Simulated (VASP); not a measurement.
Method: modified Becke-Johnson potential (mBJ), VASP's PBE PAW potentials (set 64) (plane waves; VASP).

Input for VASP

### KPOINTS
```
Automatic mesh
0
Gamma
7 7 5
0 0 0
```

### POSCAR
```
SiC
1
    3.1446457200     0.0000000000     0.0000000000
    0.0000000000     3.0829860000     0.0000000000
    0.0000000000     0.0000000000     4.3254708420
Si C
2 2
Direct
  0.0000000000   0.0000000000   0.0009720396
  0.5000000000   0.5000000000   0.5009720396
  0.5000000000   0.0000000000   0.2490279604
  0.0000000000   0.5000000000   0.7490279604
```

**KPOINTS_OPT**
```
k-points along high-symmetry lines
15
Line-mode
Reciprocal
  0.000000   0.000000   0.000000 ! GAMMA
  0.500000   0.500000   0.000000 ! S

  0.000000   0.000000   0.000000 ! GAMMA
  0.000000   0.000000   0.500000 ! Z

  0.000000   0.000000   0.000000 ! GAMMA
  0.500000   0.000000   0.000000 ! X

  0.000000   0.000000   0.000000 ! GAMMA
  0.000000   0.500000   0.000000 ! Y

  0.000000   0.000000   0.000000 ! GAMMA
  0.500000   0.000000   0.500000 ! U

  0.000000   0.000000   0.000000 ! GAMMA
  0.000000   0.500000   0.500000 ! T

  0.500000   0.500000   0.000000 ! S
  0.500000   0.500000   0.500000 ! R

  0.000000   0.000000   0.500000 ! Z
  0.500000   0.500000   0.500000 ! R
```

**INCAR**
```
! general
SYSTEM  = SiC
PREC    = Accurate
ENCUT   = 520
LREAL   = .FALSE.
LASPH   = .TRUE.

! electronic loop
EDIFF   = 1E-6   ! SCF stop (eV)
NELM    = 200
ALGO    = Normal
LMIXTAU = .TRUE.

! smearing
ISMEAR  = 0   ! Gaussian
SIGMA   = 0.05

! functional
METAGGA = MBJ

! ions
ISIF    = 0

! output
LWAVE   = .FALSE.
LCHARG  = .FALSE.
LORBIT  = 11   ! lm-projected
```

POTCAR, in this order: Si C (PBE.64 set). Program: vasp_std. Read from the step before: WAVECAR.

The run wrote:

**OUTCAR**
```
 ion  position               nearest neighbor table
   1  0.000  0.000  0.001-   4 1.89   4 1.89   3 1.90   3 1.90   2 3.09   2 3.09   2 3.09   2 3.09
                             2 3.09   2 3.09   2 3.09   2 3.09
   2  0.500  0.500  0.501-   3 1.89   3 1.89   4 1.90   4 1.90   1 3.09   1 3.09   1 3.09   1 3.09
                             1 3.09   1 3.09   1 3.09   1 3.09
   3  0.500  0.000  0.249-   2 1.89   2 1.89   1 1.90   1 1.90
   4  0.000  0.500  0.749-   1 1.89   1 1.89   2 1.90   2 1.90
  LATTYP: Found a simple orthorhombic cell.
 ALAT       =     3.0829860000
 B/A-ratio  =     1.0200000000
 C/A-ratio  =     1.4030134558
 Subroutine PRICEL returns following result:
  LATTYP: Found a body centered orthorhombic cell.
 ALAT       =     3.0829860000
 B/A-ratio  =     1.0200000000
 C/A-ratio  =     1.4030134558
 Subroutine GETGRP returns: Found  4 space group operations
The static configuration has the point symmetry C_2v.
The dynamic configuration has the point symmetry C_2v.
 Subroutine INISYM returns: Found  4 space group operations
 Subroutine IBZKPT returns following result:
 Found     48 irreducible k-points:

 Following reciprocal coordinates:
            Coordinates               Weight
  0.000000  0.000000  0.000000      1.000000
  0.142857  0.000000  0.000000      2.000000
  0.285714  0.000000  0.000000      2.000000
  0.428571  0.000000  0.000000      2.000000
  0.000000  0.142857  0.000000      2.000000
  0.142857  0.142857  0.000000      4.000000
  0.285714  0.142857  0.000000      4.000000
  0.428571  0.142857  0.000000      4.000000
  0.000000  0.285714  0.000000      2.000000
  0.142857  0.285714  0.000000      4.000000
  0.285714  0.285714  0.000000      4.000000
  0.428571  0.285714  0.000000      4.000000
  0.000000  0.428571  0.000000      2.000000
  0.142857  0.428571  0.000000      4.000000
  0.285714  0.428571  0.000000      4.000000
...
```

**OSZICAR**
```
       N       E                     dE             d eps       ncg     rms          rms(c)
DAV:   1     0.444196377894E+02    0.44420E+02   -0.38322E+00  1152   0.204E+01    0.399E+00
DAV:   2     0.443790029329E+02   -0.40635E-01   -0.16572E+00  1152   0.143E+01    0.310E+00
DAV:   3     0.448412417856E+02    0.46224E+00   -0.28213E-02  1456   0.160E+00    0.192E+00
DAV:   4     0.457626796488E+02    0.92144E+00   -0.35499E-01  1388   0.513E+00    0.116E+00
DAV:   5     0.457934645433E+02    0.30785E-01   -0.40638E-02  1284   0.155E+00    0.967E-01
DAV:   6     0.459202321789E+02    0.12677E+00   -0.63761E-03  1280   0.795E-01    0.640E-01
DAV:   7     0.460827978509E+02    0.16257E+00   -0.10130E-02  1256   0.882E-01    0.963E-02
DAV:   8     0.461113826229E+02    0.28585E-01   -0.10477E-03  1424   0.260E-01    0.542E-02
DAV:   9     0.461030521816E+02   -0.83304E-02   -0.15285E-04  1352   0.109E-01    0.651E-02
DAV:  10     0.461305722412E+02    0.27520E-01   -0.18092E-04  1196   0.143E-01    0.785E-02
DAV:  11     0.461543614456E+02    0.23789E-01   -0.26590E-04  1288   0.168E-01    0.499E-02
DAV:  12     0.461507285187E+02   -0.36329E-02   -0.20449E-05  1352   0.391E-02    0.315E-02
DAV:  13     0.461459310480E+02   -0.47975E-02   -0.98187E-06  1280   0.390E-02    0.172E-02
DAV:  14     0.461472348131E+02    0.13038E-02   -0.16305E-05  1272   0.367E-02    0.144E-02
DAV:  15     0.461449282130E+02   -0.23066E-02   -0.17826E-06   980   0.108E-02    0.660E-03
DAV:  16     0.461444281171E+02   -0.50010E-03   -0.28184E-07   676   0.548E-03    0.488E-03
DAV:  17     0.461431384736E+02   -0.12896E-02   -0.36293E-07   672   0.492E-03    0.220E-03
DAV:  18     0.461427923690E+02   -0.34610E-03   -0.13875E-07   664   0.390E-03    0.159E-03
DAV:  19     0.461425068572E+02   -0.28551E-03   -0.29055E-08   664   0.159E-03    0.939E-04
DAV:  20     0.461420714666E+02   -0.43539E-03   -0.13307E-08   660   0.117E-03    0.112E-04
DAV:  21     0.461419461069E+02   -0.12536E-03   -0.58464E-09   656   0.875E-04    0.641E-05
DAV:  22     0.461419540319E+02    0.79249E-05   -0.12211E-09   660   0.394E-04    0.824E-05
DAV:  23     0.461419368872E+02   -0.17145E-04   -0.14071E-10   660   0.108E-04    0.561E-05
DAV:  24     0.461419228552E+02   -0.14032E-04   -0.70912E-11   660   0.789E-05    0.175E-05
DAV:  25     0.461419329235E+02    0.10068E-04   -0.14603E-10   660   0.936E-05    0.111E-05
DAV:  26     0.461419251385E+02   -0.77850E-05   -0.22477E-11   660   0.547E-05    0.137E-05
DAV:  27     0.461419305207E+02    0.53822E-05   -0.57312E-12   660   0.227E-05    0.263E-06
DAV:  28     0.461419278960E+02   -0.26247E-05   -0.21357E-12   652   0.137E-05    0.375E-06
DAV:  29     0.461419301268E+02    0.22308E-05   -0.42229E-13   640   0.103E-05    0.169E-06
DAV:  30     0.461419290396E+02   -0.10872E-05   -0.68215E-13   636   0.541E-06    0.118E-06
DAV:  31     0.461419290489E+02    0.92757E-08   -0.98351E-13   636   0.345E-06
   1 F= 0.46141929E+02 E0= 0.46141929E+02  d E =-.330987E-17
       N       E                     dE             ncg
       N       E                     dE             ncg
       N       E                     dE             ncg
```

OUTCAR:
```
------------------------ aborting loop because EDIFF is reached ----------------------------------------
  volume of cell :       41.94
      direct lattice vectors                 reciprocal lattice vectors
     3.144645720  0.000000000  0.000000000     0.318000846  0.000000000  0.000000000
     0.000000000  3.082986000  0.000000000     0.000000000  0.324360863  0.000000000
     0.000000000  0.000000000  4.325470842     0.000000000  0.000000000  0.231188704
  FREE ENERGIE OF THE ION-ELECTRON SYSTEM (eV)
  ---------------------------------------------------
  free  energy   TOTEN  =        46.1419290489 eV

  energy  without entropy=       46.1419290489  energy(sigma->0) =       46.14192905

     CMBJ =    1.0000

     CMBJA=   -0.0120

     CMBJB=    1.0230

     CMBJE=    0.5000

    CMBJ =    1.2075

 total charge

# of ion       s       p       d       tot
------------------------------------------
    1        0.622   0.919   0.000   1.541
    2        0.622   0.919   0.000   1.541
    3        0.858   1.711   0.000   2.569
    4        0.858   1.711   0.000   2.569
--------------------------------------------------
tot          2.961   5.259   0.000   8.220
```
(Selected blocks of OUTCAR.)

**OUTCAR**
```
 val. band max:        7.8152996623   @ k =   0.0000   0.0000   0.0000

 cond. band min:       9.9549560013   @ k =   0.0000   0.0000   0.0000


 Fermi energy:         8.0944964532

 k-point     1 :       0.0000    0.0000    0.0000
  band No.  band energies     occupation
      1      -7.7099      2.00000
      2      -2.9654      2.00000
      3       0.2719      2.00000
      4       4.2868      2.00000
      5       4.6167      2.00000
      6       7.6009      2.00000
      7       7.7755      2.00000
      8       7.8153      2.00000
      9       9.9550      0.00000
     10      12.6362      0.00000
     11      14.4944      0.00000
     12      15.4567      0.00000

 k-point     2 :       0.1429    0.0000    0.0000
  band No.  band energies     occupation
      1      -7.4613      2.00000
      2      -2.9505      2.00000
      3       0.4438      2.00000
      4       3.2829      2.00000
      5       4.8039      2.00000
      6       6.5189      2.00000
      7       7.2832      2.00000
      8       7.7152      2.00000
      9      10.8753      0.00000
     10      13.6990      0.00000
     11      15.1786      0.00000
     12      15.5507      0.00000

 k-point     3 :       0.2857    0.0000    0.0000
  band No.  band energies     occupation
      1      -6.7323      2.00000
      2      -3.2107      2.00000
      3       0.7767      2.00000
      4       2.3550      2.00000
      5       4.5173      2.00000
      6       5.3333      2.00000
      7       5.9572      2.00000
      8       7.4553      2.00000
      9      12.0776      0.00000
     10      15.6310      0.00000
     11      15.9522      0.00000
     12      16.5230      0.00000

 k-point     4 :       0.4286    0.0000    0.0000
  band No.  band energies     occupation
      1      -5.5902      2.00000
      2      -4.2367      2.00000
      3       1.3399      2.00000
      4       2.6585      2.00000
      5       2.9966      2.00000
      6       4.3774      2.00000
...
```

mBJ is a potential without an energy functional, so only the levels count.

The compound is SiC in the zinc blende structure. This cell is a film held at an in-plane strain of +2 % and +0 %, computed as a strained bulk crystal without surfaces. The four-atom cell is twice the primitive one, so its zone is folded: the conduction band's minimum listed at Γ is the X valley along c, and the gap is indirect in the primitive cell's zone.
